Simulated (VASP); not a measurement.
# LaCuS2 (alpha-NaFeO2 type (invented)) (R-3m) in VASP: single point with PBE

Aim: the single point of LaCuS2 (alpha-NaFeO2 type (invented)) with PBE.

Everything below comes from runs of VASP 6.6.1. Logs are shortened: lines on timing, memory, paths and dates and some standing lists are left out, and cuts for length are marked.

### Step 1. The cell of the first run

It takes space group R-3m (No. 166, trigonal). The conventional cell has a = 4.147 Å, b = 4.147 Å, c = 17.010 Å, α = 90.00°, β = 90.00°, γ = 120.00°. Cu (site symmetry -3m) has 6 S at 2.70 Å and 6 La at 3.71 Å within 3.8 Å. La (site symmetry -3m) has 6 S at 2.87 Å and 6 Cu at 3.71 Å within 3.8 Å. Within 3.6 Å of S (site symmetry 3m) lie 3 Cu at 2.70 Å and 3 La at 2.87 Å and 3 S at 3.47 Å.

### Step 2. Single point, PBE

The input, INCAR:

```
SYSTEM = LaCuS2
ALGO = Normal ; EDIFF = 1E-7
ENCUT = 520 ; GGA = PE
ISIF = 2 ; ISMEAR = 0
LASPH = .True. ; LCHARG = .False.
LREAL = .False. ; LWAVE = .False.
NBANDS = 25 ; NELM = 80
PREC = Accurate ; SIGMA = 0.01
```

The input, KPOINTS:

```
k-points
0
Gamma
  9 9 9
  0 0 0
```

The input, POSCAR:

```
LaCuS2
1.0
    2.0734919136      1.1971309651      5.6700580961
   -2.0734919136      1.1971309651      5.6700580961
    0.0000000000     -2.3942623783      5.6700580015
Cu La S
1 1 2
Direct
    1.0000000000      0.0000000000      0.0000000000
    0.5000000000      0.5000000000      0.5000000000
    0.2596274922      0.2596274922      0.2596274922
    0.7403725078      0.7403725078      0.7403725078
```

Potentials or basis: VASP PAW PBE potentials, release 64 (Cu, La, S).

Started as:

```bash
$ cat potpaw_PBE.64/Cu/POTCAR potpaw_PBE.64/La/POTCAR potpaw_PBE.64/S/POTCAR > POTCAR
$ mpirun -np 1 vasp_std > vasp.out
```

OUTCAR:

```text
SYSTEM = LaCuS2
   EDIFF = 1E-7
   ENCUT = 520
   GGA = PE
   ISIF = 2
   ISMEAR = 0
   LASPH = .True.
   LREAL = .False.
   NELM = 80
   PREC = Accurate

 ion  position               nearest neighbor table
   1  0.000  0.000  0.000-   4 2.70   3 2.70   4 2.70   4 2.70   3 2.70   3 2.70
   2  0.500  0.500  0.500-   3 2.87   4 2.87   3 2.87   3 2.87   4 2.87   4 2.87
   3  0.260  0.260  0.260-   1 2.70   1 2.70   1 2.70   2 2.87   2 2.87   2 2.87
   4  0.740  0.740  0.740-   1 2.70   1 2.70   1 2.70   2 2.87   2 2.87   2 2.87

  LATTYP: Found a trigonal (rhomboedric) cell.
 ALAT       =     6.1548395655
 COS(alpha) =     0.7730128804

  Lattice vectors:

 A1 = (   2.0734919136,   1.1971309651,   5.6700580961)
 A2 = (  -2.0734919136,   1.1971309651,   5.6700580961)
 A3 = (   0.0000000000,  -2.3942623783,   5.6700580015)

Analysis of symmetry for initial positions (statically):
=====================================================================
 Subroutine PRICEL returns:
 Original cell was already a primitive cell.

 Routine SETGRP: Setting up the symmetry group for a
 trigonal (rhombohedral) supercell.

 Subroutine GETGRP returns: Found 12 space group operations
 (whereof 12 operations were pure point group operations)
 out of a pool of 12 trial point group operations.

The static configuration has the point symmetry D_3d.

Analysis of symmetry for dynamics (positions and initial velocities):
=====================================================================
 Subroutine PRICEL returns:
 Original cell was already a primitive cell.

 Routine SETGRP: Setting up the symmetry group for a
 trigonal (rhombohedral) supercell.

 Subroutine GETGRP returns: Found 12 space group operations
 (whereof 12 operations were pure point group operations)
 out of a pool of 12 trial point group operations.

The dynamic configuration has the point symmetry D_3d.

 Subroutine INISYM returns: Found 12 space group operations
 (whereof 12 operations are pure point group operations),
 and found     1 'primitive' translations

----------------------------------------------------------------------------------------

                                     Primitive cell

  volume of cell :      84.4467

  direct lattice vectors                    reciprocal lattice vectors
     2.073491914  1.197130965  5.670058096     0.241139113  0.139221730  0.058788349
    -2.073491914  1.197130965  5.670058096    -0.241139113  0.139221730  0.058788349
     0.000000000 -2.394262378  5.670058002     0.000000000 -0.278443465  0.058788338

  length of vectors
     6.154839565  6.154839565  6.154839565     0.284581854  0.284581854  0.284581854

  position of ions in fractional coordinates (direct lattice)
     0.000000000  0.000000000  0.000000000
     0.500000000  0.500000000  0.500000000
     0.259627492  0.259627492  0.259627492
     0.740372508  0.740372508  0.740372508

  ion indices of the primitive-cell ions
   primitive index   ion index
                 1           1
                 2           2
                 3           3
                 4           4

----------------------------------------------------------------------------------------

 KPOINTS: k-points

Automatic generation of k-mesh.
 Grid dimensions read from file:
 generate k-points for:    9    9    9

 Generating k-lattice:

  Cartesian coordinates                     Fractional coordinates (reciprocal lattice)
     0.026793235  0.015469081  0.006532039     0.111111111 -0.000000000  0.000000000
    -0.026793235  0.015469081  0.006532039    -0.000000000  0.111111111  0.000000000
     0.000000000 -0.030938163  0.006532038    -0.000000000 -0.000000000  0.111111111

  Length of vectors
     0.031620206  0.031620206  0.031620206

  Shift w.r.t. Gamma in fractional coordinates (k-lattice)
     0.000000000  0.000000000  0.000000000

 Subroutine IBZKPT returns following result:
 ===========================================

 Found     85 irreducible k-points:

 Following reciprocal coordinates:
            Coordinates               Weight
  0.000000  0.000000  0.000000      1.000000
  0.111111 -0.000000  0.000000      6.000000
  0.222222 -0.000000  0.000000      6.000000
  0.333333  0.000000 -0.000000      6.000000
  0.444444 -0.000000  0.000000      6.000000
  0.111111  0.111111  0.000000      6.000000
[... 16 lines left out ...]
 -0.333333  0.333333  0.000000      6.000000
  0.444444  0.444444  0.000000      6.000000
 [... further k-points ...]
   k-points           NKPTS =     85   k-points in BZ     NKDIM =     85   number of bands    NBANDS=     25
   number of dos      NEDOS =    301   number of ions     NIONS =      4
   total plane-waves  NPLWV = 110592
   dimension x,y,z NGX =    48 NGY =   48 NGZ =   48
   dimension x,y,z NGXF=    96 NGYF=   96 NGZF=   96
   ions per type =               1   1   2
   NGX,Y,Z   is equivalent  to a cutoff of  12.97, 12.97, 12.97 a.u.
   NGXF,Y,Z  is equivalent  to a cutoff of  25.93, 25.93, 25.93 a.u.
 SYSTEM =  LaCuS2
   PREC   = accura    normal or accurate (medium, high low for compatibility)
   ISTART =      0    job   : 0-new  1-cont  2-samecut
   ICHARG =      2    charge: 1-file 2-atom 10-const
   ISPIN  =      1    spin polarized calculation?
   LNONCOLLINEAR =      F non collinear calculations
   LSORBIT =      F    spin-orbit coupling
   LASPH  =      T    aspherical Exc in radial PAW
   ENCUT  =  520.0 eV  38.22 Ry    6.18 a.u.  11.44 11.44 11.44*2*pi/ulx,y,z
   NELM   =     80;   NELMIN=  2; NELMDL= -5     # of ELM steps
   EDIFF  = 0.1E-06   stopping-criterion for ELM
   LREAL  =      F    real-space projection
   EDIFFG = 0.1E-05   stopping-criterion for IOM
   NSW    =      0    number of steps for IOM
   IBRION =     -1    ionic relax: 0-MD 1-quasi-New 2-CG
   NFREE  =      0    steps in history (QN), initial steepest desc. (CG)
   ISIF   =      2    stress and relaxation
   ISYM   =      2    0-nonsym 1-usesym 2-fastsym
   POTIM  = 0.5000    time-step for ionic-motion
   TEBEG  =    0.0;   TEEND  =   0.0 temperature during run
   PSTRESS=    0.0 pullay stress
   NELECT =      34.0000    total number of electrons
   NUPDOWN=      -1.0000    fix difference up-down
   EMIN   =  10.00;   EMAX   =-10.00  energy-range for DOS
   EFERMI =   0.00;   METHOD = LEGACY
   ISMEAR =     0;   SIGMA  =   0.01  broadening in eV -4-tet -1-fermi 0-gaus
   EFERMI_NEDOS =   21; number of points for ismear=-14 and -15
   IALGO  =     38    algorithm
   IMIX   =      4    mixing-type and parameters
     AMIX     =   0.40;   BMIX     =  1.00
     AMIX_MAG =   1.60;   BMIX_MAG =  1.00
  volume/ion in A,a.u.               =      21.11       142.47
  Fermi-wavevector in a.u.,A,eV,Ry     =   1.208853  2.284401 19.882545  1.461326
  Thomas-Fermi vector in A             =   2.344448
   LORBIT       =      0    0 simple, 1 ext, 2 COOP (PROOUT), +10 PAW based schemes
   GGA     = PE    functional components
   LHFCALC =     F    Hartree Fock is set to
   AEXX    =    0.0000 exact exchange contribution
   IVDW    =     0    specifies the selected vdW correction
   LEPSILON=     F    determine dielectric tensor
   LRPA    =     F    only Hartree local field effects (RPA)
 non-spin polarized calculation
 Gauss-broadening in eV      SIGMA  =   0.01
  energy-cutoff  :      520.00
  volume of cell :       84.45
 maximum number of plane-waves:      2307
 NGX is ok and might be reduce to    48
   NGX = 23   NGY = 23   NGZ = 23

 number of electron      33.9999997 magnetization

 Free energy of the ion-electron system (eV)
  ---------------------------------------------------
  ext. energy  EPLUGINS =         0.00000000
  ---------------------------------------------------
  free energy    TOTEN  =       -21.77365640 eV

  energy without entropy =      -21.77365640  energy(sigma->0) =      -21.77365640

 E-fermi :   6.5407     XC(G=0): -10.2269

 val. band max:        6.4887004989   @ k =  -0.3333   0.4444   0.2222
 cond. band min:       8.0454312319   @ k =  -0.4444  -0.4444   0.1111
 fundamental gap:      1.5567307330
 Fermi energy:         6.5406541187

 k-point     1 :       0.0000    0.0000    0.0000
  band No.  band energies     occupation
      1     -25.5170      2.00000
      2      -9.7188      2.00000
      3      -9.0992      2.00000
      4      -9.0992      2.00000
      5      -6.2865      2.00000
      6      -4.4944      2.00000
[... 17 lines left out ...]
     24       9.5864      0.00000
     25       9.6461      0.00000

 k-point     2 :       0.1111   -0.0000    0.0000
  band No.  band energies     occupation
      1     -25.5111      2.00000
      2      -9.6847      2.00000
      3      -9.2280      2.00000
      4      -9.1162      2.00000
      5      -6.1279      2.00000
      6      -4.6012      2.00000
[... 17 lines left out ...]
     24       9.5192      0.00000
     25       9.6855      0.00000

 k-point     3 :       0.2222   -0.0000    0.0000
  band No.  band energies     occupation
      1     -25.4962      2.00000
      2      -9.6036      2.00000
      3      -9.5001      2.00000
      4      -9.1586      2.00000
      5      -5.7994      2.00000
      6      -4.8126      2.00000
[... 17 lines left out ...]
     24       9.5928      0.00000
     25       9.7183      0.00000

 k-point     4 :       0.3333    0.0000   -0.0000
  band No.  band energies     occupation
      1     -25.4791      2.00000
      2      -9.7948      2.00000
      3      -9.4664      2.00000
      4      -9.2060      2.00000
      5      -5.6490      2.00000
      6      -4.8351      2.00000
[... 17 lines left out ...]
     24       9.5901      0.00000
     25       9.7585      0.00000
[... 477 lines left out ...]
 k-point    22 :      -0.4444    0.3333    0.0000
  band No.  band energies     occupation
      1     -25.4629      2.00000
      2      -9.8368      2.00000
      3      -9.4964      2.00000
      4      -9.3625      2.00000
      5      -5.2974      2.00000
      6      -5.0111      2.00000
[... 17 lines left out ...]
     24       9.5800      0.00000
     25       9.8484      0.00000

 k-point    23 :      -0.3333    0.3333    0.0000
  band No.  band energies     occupation
      1     -25.4599      2.00000
      2      -9.6954      2.00000
      3      -9.6933      2.00000
      4      -9.3484      2.00000
      5      -5.1454      2.00000
      6      -5.1394      2.00000
[... 17 lines left out ...]
     24       9.5406      0.00000
     25      10.1542      0.00000

 k-point    24 :       0.4444    0.4444    0.0000
  band No.  band energies     occupation
      1     -25.4678      2.00000
      2      -9.9628      2.00000
      3      -9.3953      2.00000
      4      -9.2385      2.00000
      5      -5.5010      2.00000
      6      -4.8872      2.00000
[... 17 lines left out ...]
     24       9.6675      0.00000
     25       9.7009      0.00000

 [... further k-points ...]

------------------------ aborting loop because EDIFF is reached ----------------------------------------

  FORCE on cell =-STRESS in cart. coord.  units (eV):
  Direction    XX          YY          ZZ          XY          YZ          ZX
  --------------------------------------------------------------------------------------
  -------------------------------------------------------------------------------------
  Total       -0.0504670     -0.0504670     -0.0354902      0.0000000     -0.0000000      0.0000000
  in kB       -0.9574931     -0.9574931     -0.6733429      0.0000000     -0.0000000      0.0000000
  external PRESSURE =      -0.8627763 kB  Pullay stress =       0.0000000 kB

 VOLUME and BASIS-vectors are now :
 -----------------------------------------------------------------------------
  energy-cutoff  :      520.00
  volume of cell :       84.45
      direct lattice vectors                 reciprocal lattice vectors
     2.073491914  1.197130965  5.670058096     0.241139113  0.139221730  0.058788349
    -2.073491914  1.197130965  5.670058096    -0.241139113  0.139221730  0.058788349
     0.000000000 -2.394262378  5.670058002     0.000000000 -0.278443465  0.058788338

 POSITION                                       TOTAL-FORCE (eV/Angst)
 -----------------------------------------------------------------------------------
      0.00000      0.00000      0.00000         0.000000     -0.000000      0.000000
      0.00000     -0.00000      8.50509         0.000000     -0.000000      0.000000
      0.00000     -0.00000      4.41631         0.000000      0.000000     -0.012858
      0.00000     -0.00000     12.59387         0.000000     -0.000000      0.012858
 -----------------------------------------------------------------------------------
    total drift:                                0.000000      0.000000     -0.000000

  FREE ENERGIE OF THE ION-ELECTRON SYSTEM (eV)
  ---------------------------------------------------
  free  energy   TOTEN  =       -21.7736563966 eV

  energy  without entropy=      -21.7736563966  energy(sigma->0) =      -21.77365640
```

It took 15 min on 1 thread of AMD EPYC 7R13 (Zen 3), shared host; peak memory 0.45 GiB.

What came out:

| Item | Value |
| --- | --- |
| Free energy | -21.7737 eV |
| Pressure | -0.1 GPa |
| Largest force | 0.013 eV/Å |
| Band gap on the k mesh | 1.56 eV (least direct gap 1.82 eV) |

Forces on the atoms (eV/Å):
```
Cu   0.000  0.000  0.000
La   0.000  0.000  0.000
S    0.000  0.000 -0.013
S    0.000  0.000  0.013
```

Caveat: spin-orbit coupling is left out, which moves the levels of the heavy elements.
